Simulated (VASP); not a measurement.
Computed with SCAN meta-GGA, VASP's PBE PAW potentials (set 64) (plane waves; VASP).

The input files of a VASP run:

**INCAR**
```
SYSTEM = Mg2Si
PREC = Accurate
ENCUT = 520
EDIFF = 1E-6
NELM = 100
ALGO = Normal
LREAL = .FALSE.
LASPH = .TRUE.
ISMEAR = 0
SIGMA = 0.05
METAGGA = SCAN
LMIXTAU = .TRUE.
LWAVE = .FALSE.
LCHARG = .FALSE.
IBRION = 2
ISIF = 3
NSW = 60
EDIFFG = -0.02
```

KPOINTS:
```
Regular mesh
0
G
6 6 6
```

POSCAR:
```
Mg2Si
1.0
  0.0000000000   3.1606069700   3.1606069700
  3.1606069700   0.0000000000   3.1606069700
  3.1606069700   3.1606069700   0.0000000000
Mg Si
2 1
Cartesian
  1.5803034850   1.5803034850   1.5803034850
  4.7409104550   4.7409104550   4.7409104550
  3.1606069700   6.3212139400   3.1606069700
```

POTCAR, in this order: Mg Si (PBE.64 set). Program: vasp_std.

### Question
Estimate the energy per atom (σ→0), volume per atom, band gap (on the k-mesh).

### Answer

```json
{
 "energy per atom (σ→0)": "-6.836 eV/atom",
 "band gap (on the k-mesh)": "0.43 eV",
 "volume_per_atom": "20.96 Å³/atom"
}
```

File OSZICAR:
```
...
DAV:   2    -0.205088641462E+02    0.62264E-04   -0.44517E-04   256   0.307E-01    0.279E-02
DAV:   3    -0.205088858421E+02   -0.21696E-04   -0.40857E-04   256   0.260E-01    0.635E-03
DAV:   4    -0.205088865795E+02   -0.73746E-06   -0.53782E-04   256   0.343E-01    0.632E-03
DAV:   5    -0.205088570300E+02    0.29550E-04   -0.40524E-04   256   0.295E-01    0.507E-03
DAV:   6    -0.205088284951E+02    0.28535E-04   -0.10813E-04   256   0.162E-01    0.142E-03
DAV:   7    -0.205088256227E+02    0.28724E-05   -0.24171E-05   288   0.894E-02    0.104E-03
DAV:   8    -0.205088249838E+02    0.63883E-06   -0.14364E-06   256   0.214E-02
   2 F= -.20508825E+02 E0= -.20508825E+02  d E =-.128748E-03
```

The compound is Mg2Si in the antifluorite structure. This run relaxes it. Symmetry was kept, so distortions that lower it aren't found.
